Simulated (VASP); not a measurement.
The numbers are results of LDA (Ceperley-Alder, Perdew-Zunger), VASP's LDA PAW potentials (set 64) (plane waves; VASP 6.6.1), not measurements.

VASP ran on this input.

### INCAR
```
SYSTEM = Sb
PREC = Accurate; ENCUT = 500; LREAL = .FALSE.
LASPH = .TRUE.
EDIFF = 1E-6; NELM = 100; ALGO = Normal
LMAXMIX = 4
ISMEAR = 1; SIGMA = 0.1
IBRION = 2; NSW = 40; ISIF = 3
EDIFFG = -0.02; PSTRESS = 200
LWAVE = .FALSE.; LCHARG = .FALSE.
```

### KPOINTS
```
Regular mesh
0
G
  11 11 11
```

POSCAR:
```
Sb
1
    3.5964442577    -2.0662186141    -0.0655343413
    3.5964442577     2.0662186141    -0.0655343413
    2.4712662761     0.0000000000     3.3317859927
Sb
2
Direct
  0.2490595717   0.2490595717   0.2490595709
  0.7509404283   0.7509404283   0.7509404291
```

POTCAR, in this order: Sb (LDA.64 set). Program: vasp_std.

Output

OUTCAR:
```
 ion  position               nearest neighbor table
   1  0.249  0.249  0.249-   2 2.92   2 2.92   2 2.92   2 2.94   2 2.94   2 2.94
   2  0.751  0.751  0.751-   1 2.92   1 2.92   1 2.92   1 2.94   1 2.94   1 2.94
  LATTYP: Found a trigonal (rhomboedric) cell.
 ALAT       =     4.1482484749
 COS(alpha) =     0.5038031776
 Subroutine PRICEL returns:
 Original cell was already a primitive cell.
 Subroutine GETGRP returns: Found 12 space group operations
The static configuration has the point symmetry D_3d.
The dynamic configuration has the point symmetry D_3d.
 Subroutine INISYM returns: Found 12 space group operations
 Subroutine IBZKPT returns following result:
 Found    146 irreducible k-points:

 Following reciprocal coordinates:
            Coordinates               Weight
  0.000000  0.000000  0.000000      1.000000
  0.090909  0.000000  0.000000      6.000000
  0.181818 -0.000000  0.000000      6.000000
  0.272727 -0.000000 -0.000000      6.000000
  0.363636 -0.000000  0.000000      6.000000
  0.454545 -0.000000  0.000000      6.000000
  0.090909  0.090909  0.000000      6.000000
  0.181818  0.090909  0.000000     12.000000
...
```

### OSZICAR
```
       N       E                     dE             d eps       ncg     rms          rms(c)
DAV:   1     0.403745873103E+02    0.40375E+02   -0.36985E+03  2628   0.866E+02
DAV:   2    -0.781730778781E+01   -0.48192E+02   -0.47374E+02  3759   0.133E+02
DAV:   3    -0.941894215508E+01   -0.16016E+01   -0.15817E+01  3135   0.295E+01
DAV:   4    -0.943210397246E+01   -0.13162E-01   -0.13092E-01  3405   0.311E+00
DAV:   5    -0.943219139207E+01   -0.87420E-04   -0.87406E-04  3259   0.244E-01    0.391E+00
DAV:   6    -0.941532843986E+01    0.16863E-01   -0.25666E-03  2886   0.342E-01    0.236E+00
DAV:   7    -0.940582631581E+01    0.95021E-02   -0.53858E-03  2801   0.500E-01    0.554E-02
DAV:   8    -0.940581536152E+01    0.10954E-04   -0.14892E-04  3034   0.938E-02    0.161E-02
DAV:   9    -0.940581764770E+01   -0.22862E-05   -0.56821E-06  3450   0.185E-02    0.492E-03
DAV:  10    -0.940581711224E+01    0.53546E-06   -0.13476E-06  1824   0.727E-03
   1 F= -.31410262E+01 E0= -.31409248E+01  d E =-.314103E+01
       N       E                     dE             d eps       ncg     rms          rms(c)
DAV:   1    -0.824259913740E+01    0.11632E+01   -0.20545E+01  2934   0.283E+01    0.499E+00
DAV:   2    -0.782206879163E+01    0.42053E+00   -0.36498E-01  2829   0.474E+00    0.257E+00
DAV:   3    -0.759625574992E+01    0.22581E+00   -0.33275E-01  2908   0.335E+00    0.801E-01
DAV:   4    -0.759487650621E+01    0.13792E-02   -0.45539E-03  3076   0.606E-01    0.478E-01
DAV:   5    -0.759399791713E+01    0.87859E-03   -0.34367E-04  3136   0.136E-01    0.427E-02
DAV:   6    -0.759399056417E+01    0.73530E-05   -0.10262E-05  3149   0.287E-02    0.814E-03
DAV:   7    -0.759399051638E+01    0.47792E-07   -0.23330E-07  1658   0.417E-03
   2 F= -.26414761E+01 E0= -.26412984E+01  d E =0.499550E+00
       N       E                     dE             d eps       ncg     rms          rms(c)
DAV:   1    -0.938287395799E+01   -0.17889E+01   -0.85910E+00  2882   0.170E+01    0.307E+00
DAV:   2    -0.919692258771E+01    0.18595E+00   -0.18563E-01  2804   0.357E+00    0.175E+00
DAV:   3    -0.909300135309E+01    0.10392E+00   -0.18022E-01  2752   0.238E+00    0.457E-01
DAV:   4    -0.909289996904E+01    0.10138E-03   -0.19760E-03  3026   0.400E-01    0.352E-01
DAV:   5    -0.909241971030E+01    0.48026E-03   -0.14898E-04  2757   0.108E-01    0.686E-02
DAV:   6    -0.909240994972E+01    0.97606E-05   -0.40920E-06  3148   0.198E-02    0.193E-02
DAV:   7    -0.909240975205E+01    0.19767E-06   -0.22002E-07  1492   0.378E-03
   3 F= -.32609988E+01 E0= -.32608070E+01  d E =-.119973E+00
       N       E                     dE             d eps       ncg     rms          rms(c)
DAV:   1    -0.907551465034E+01    0.16895E-01   -0.31177E-03  2753   0.327E-01    0.567E-02
DAV:   2    -0.907544790861E+01    0.66742E-04   -0.60398E-05  2745   0.627E-02    0.318E-02
DAV:   3    -0.907541173495E+01    0.36174E-04   -0.63201E-05  2723   0.446E-02    0.906E-03
DAV:   4    -0.907541169187E+01    0.43086E-07   -0.60266E-07  1684   0.744E-03
   4 F= -.32612681E+01 E0= -.32610660E+01  d E =-.120242E+00
       N       E                     dE             d eps       ncg     rms          rms(c)
DAV:   1    -0.906664042045E+01    0.87713E-02   -0.80622E-04  2734   0.167E-01    0.292E-02
DAV:   2    -0.906662328106E+01    0.17139E-04   -0.15534E-05  2750   0.318E-02    0.164E-02
DAV:   3    -0.906661402036E+01    0.92607E-05   -0.16470E-05  2711   0.228E-02    0.462E-03
DAV:   4    -0.906661400947E+01    0.10893E-07   -0.15540E-07  1367   0.380E-03
   5 F= -.32612556E+01 E0= -.32610485E+01  d E =-.120229E+00
       N       E                     dE             d eps       ncg     rms          rms(c)
DAV:   1    -0.908199572716E+01   -0.15382E-01   -0.69999E-03  3028   0.528E-01    0.471E-02
DAV:   2    -0.908196290291E+01    0.32824E-04   -0.21036E-04  3049   0.117E-01    0.315E-02
DAV:   3    -0.908193309649E+01    0.29806E-04   -0.54306E-05  2801   0.433E-02    0.832E-03
DAV:   4    -0.908193302388E+01    0.72611E-07   -0.69855E-07  2018   0.792E-03
   6 F= -.32614685E+01 E0= -.32613031E+01  d E =-.212835E-03
       N       E                     dE             d eps       ncg     rms          rms(c)
DAV:   1    -0.908361571359E+01   -0.16826E-02   -0.85622E-05  3058   0.585E-02    0.569E-03
DAV:   2    -0.908361529973E+01    0.41386E-06   -0.24886E-06  2875   0.128E-02
   7 F= -.32614707E+01 E0= -.32613101E+01  d E =-.215016E-03
       N       E                     dE             d eps       ncg     rms          rms(c)
DAV:   1    -0.908235906083E+01    0.12567E-02   -0.15598E-03  3257   0.253E-01    0.114E-02
DAV:   2    -0.908236243066E+01   -0.33698E-05   -0.48125E-05  2890   0.577E-02    0.727E-03
DAV:   3    -0.908236175543E+01    0.67523E-06   -0.11672E-06  2322   0.867E-03
   8 F= -.32616184E+01 E0= -.32614810E+01  d E =-.147710E-03
       N       E                     dE             d eps       ncg     rms          rms(c)
DAV:   1    -0.907847126082E+01    0.38912E-02   -0.13992E-02  3258   0.756E-01    0.337E-02
DAV:   2    -0.907850126334E+01   -0.30003E-04   -0.43039E-04  2874   0.173E-01    0.207E-02
DAV:   3    -0.907849531828E+01    0.59451E-05   -0.10689E-05  3452   0.258E-02    0.466E-03
DAV:   4    -0.907849507392E+01    0.24436E-06   -0.44303E-07  1573   0.518E-03
   9 F= -.32619716E+01 E0= -.32619066E+01  d E =-.500958E-03
       N       E                     dE             d eps       ncg     rms          rms(c)
DAV:   1    -0.907001916173E+01    0.84762E-02   -0.56522E-02  3264   0.152E+00    0.671E-02
DAV:   2    -0.907014171035E+01   -0.12255E-03   -0.17390E-03  2875   0.348E-01    0.410E-02
DAV:   3    -0.907011808876E+01    0.23622E-04   -0.42585E-05  3470   0.516E-02    0.898E-03
DAV:   4    -0.907011718350E+01    0.90525E-06   -0.17701E-06  2415   0.101E-02
  10 F= -.32621061E+01 E0= -.32621512E+01  d E =-.635469E-03
       N       E                     dE             d eps       ncg     rms          rms(c)
DAV:   1    -0.907340027276E+01   -0.32822E-02   -0.82140E-03  3222   0.578E-01    0.256E-02
DAV:   2    -0.907341855896E+01   -0.18286E-04   -0.25508E-04  2919   0.133E-01    0.158E-02
DAV:   3    -0.907341514554E+01    0.34134E-05   -0.58848E-06  3374   0.192E-02    0.346E-03
DAV:   4    -0.907341499983E+01    0.14571E-06   -0.24884E-07  1472   0.385E-03
  11 F= -.32621589E+01 E0= -.32621716E+01  d E =-.688213E-03
```

**OUTCAR**
```
------------------------ aborting loop because EDIFF is reached ----------------------------------------
  FORCE on cell =-STRESS in cart. coord.  units (eV):
  Direction    XX          YY          ZZ          XY          YZ          ZX
  --------------------------------------------------------------------------------------
  Total        5.8305271      5.7749239      5.7810490      0.0000000      0.0000000      0.0183889
  in kB      200.6632299    198.7495897    198.9603913      0.0000000      0.0000000      0.6328710
  external PRESSURE =      -0.5422630 kB  Pullay stress =     200.0000000 kB
  volume of cell :       46.55
      direct lattice vectors                 reciprocal lattice vectors
     3.523811107 -2.009563456 -0.055137979     0.140250850 -0.248810257 -0.104873202
     3.523811107  2.009563456 -0.055137979     0.140250850  0.248810257 -0.104873202
     2.429480437  0.000000000  3.249034945     0.004760274  0.000000000  0.304224185
 POSITION                                       TOTAL-FORCE (eV/Angst)
 -----------------------------------------------------------------------------------
      2.37146      0.00000      0.78541        -0.013185     -0.000000     -0.004367
      7.10564      0.00000      2.35335         0.013185      0.000000      0.004367
 -----------------------------------------------------------------------------------
    total drift:                                0.000000      0.000000      0.000000
  FREE ENERGIE OF THE ION-ELECTRON SYSTEM (eV)
  ---------------------------------------------------
  free  energy   TOTEN  =        -9.0734149998 eV

  energy  without entropy=       -9.0734531417  energy(sigma->0) =       -9.07342771
  enthalpy is  TOTEN    =        -3.2621588665 eV   P V=        5.8112561333

 reached required accuracy - stopping structural energy minimisation
```
(Selected blocks of OUTCAR.)

CONTCAR:
```
Sb
   1.00000000000000
     3.5238111067049287   -2.0095634555976742   -0.0551379792543841
     3.5238111067049287    2.0095634555976742   -0.0551379792543841
     2.4294804373516290    0.0000000000000000    3.2490349453416818
  Sb
     2
Direct
     0.2502305784280127    0.2502305784280127    0.2502305781319548
     0.7497694215719873    0.7497694215719873    0.7497694218680453
```

Energy and stress use the plane-wave basis of the starting cell.

The compound is Sb in the a7 structure. This run relaxes it under an external pressure of 20 GPa, where real antimony has left this structure for an incommensurate host–guest phase, so the result is a hypothetical, symmetry-held state close to simple cubic. Symmetry was kept, so distortions that lower it aren't found.
